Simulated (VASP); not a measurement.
Output of a VASP run:

OSZICAR:
```
       N       E                     dE             d eps       ncg     rms          rms(c)
DAV:   1     0.204034880312E+03    0.20403E+03   -0.14993E+04  1262   0.211E+03
DAV:   2     0.117601934625E+02   -0.19227E+03   -0.18963E+03  1262   0.424E+02
DAV:   3    -0.711595331208E+01   -0.18876E+02   -0.18788E+02  1406   0.144E+02
DAV:   4    -0.771182036537E+01   -0.59587E+00   -0.59452E+00  1408   0.285E+01
DAV:   5    -0.773164436772E+01   -0.19824E-01   -0.19823E-01  1612   0.508E+00    0.289E+00
DAV:   6    -0.770099866225E+01    0.30646E-01   -0.27231E-02  1522   0.221E+00    0.170E+00
DAV:   7    -0.768622259548E+01    0.14776E-01   -0.45073E-02  1388   0.252E+00    0.169E-01
DAV:   8    -0.768788124373E+01   -0.16586E-02   -0.60067E-03  1358   0.107E+00    0.482E-02
DAV:   9    -0.768818113947E+01   -0.29990E-03   -0.48538E-04  1378   0.248E-01    0.248E-02
DAV:  10    -0.768823328525E+01   -0.52146E-04   -0.10219E-04  1588   0.620E-02    0.551E-03
DAV:  11    -0.768823799928E+01   -0.47140E-05   -0.76139E-06  1396   0.329E-02    0.179E-03
DAV:  12    -0.768823778045E+01    0.21883E-06   -0.10596E-06  1066   0.138E-02
   1 F= -.76882378E+01 E0= -.76880867E+01  d E =-.768824E+01
```

### OUTCAR
```
------------------------ aborting loop because EDIFF is reached ----------------------------------------
  FORCE on cell =-STRESS in cart. coord.  units (eV):
  Direction    XX          YY          ZZ          XY          YZ          ZX
  --------------------------------------------------------------------------------------
  Total       -0.0105630     -0.0105630     -0.0105630      0.0000000      0.0000000     -0.0000000
  in kB       -0.2296269     -0.2296269     -0.2296269      0.0000000      0.0000000     -0.0000000
  external PRESSURE =      -0.2296269 kB  Pullay stress =       0.0000000 kB
  volume of cell :       73.70
      direct lattice vectors                 reciprocal lattice vectors
     0.000000000  3.327736353  3.327736353    -0.150252288  0.150252288  0.150252288
     3.327736353  0.000000000  3.327736353     0.150252288 -0.150252288  0.150252288
     3.327736353  3.327736353  0.000000000     0.150252288  0.150252288 -0.150252288
 POSITION                                       TOTAL-FORCE (eV/Angst)
 -----------------------------------------------------------------------------------
      3.32774      3.32774      3.32774         0.000000      0.000000      0.000000
      4.99160      4.99160      4.99160        -0.000000     -0.000000     -0.000000
 -----------------------------------------------------------------------------------
    total drift:                                0.000000      0.000000      0.000000
  FREE ENERGIE OF THE ION-ELECTRON SYSTEM (eV)
  ---------------------------------------------------
  free  energy   TOTEN  =        -7.6882377805 eV

  energy  without entropy=       -7.6877846073  energy(sigma->0) =       -7.68808672

 reached required accuracy - stopping structural energy minimisation
```
(Selected blocks of OUTCAR.)

### POSCAR
```
Sn
1
   -0.0000000000     3.3277363531     3.3277363531
    3.3277363531     0.0000000000     3.3277363531
    3.3277363531     3.3277363531    -0.0000000000
Sn
2
Direct
  0.5000000000   0.5000000000   0.5000000000
  0.7500000000   0.7500000000   0.7500000000
```

**Question.** Write an INCAR and KPOINTS that could have produced this output.

**Answer.** This is not unique; one that fits is the input of the run itself, PBE GGA, plane waves, VASP's PBE PAW potentials (set 64).

**INCAR**
```
# general
SYSTEM =Sn
PREC   =Accurate
ENCUT  =480   # plane-wave cut-off (eV)
LREAL  =.FALSE.   # projection in real space or not
LASPH  =.TRUE.   # aspherical one-centre terms

# electronic loop
EDIFF  =1E-6   # SCF stop (eV)
NELM   =100   # most electronic steps
ALGO   =Normal   # blocked Davidson
LMAXMIX=4   # l cut-off of mixed one-centre charges

# smearing
ISMEAR =1
SIGMA  =0.1   # width (eV)

# functional
GGA    =PE

# ions
IBRION =2   # conjugate gradients
NSW    =60   # most ionic steps
ISIF   =3
EDIFFG =-0.01

# output
LWAVE  =.FALSE.
LCHARG =.FALSE.
```

KPOINTS:
```
Automatic mesh
0
Gamma
9 9 9
0 0 0
```

POTCAR, in this order: Sn_d (PBE.64 set). Program: vasp_std.

The compound is Sn in the diamond structure, grey tin, stable below 13 °C. It was relaxed first, which changed the volume by +8 %. The start is the result of an earlier pass.
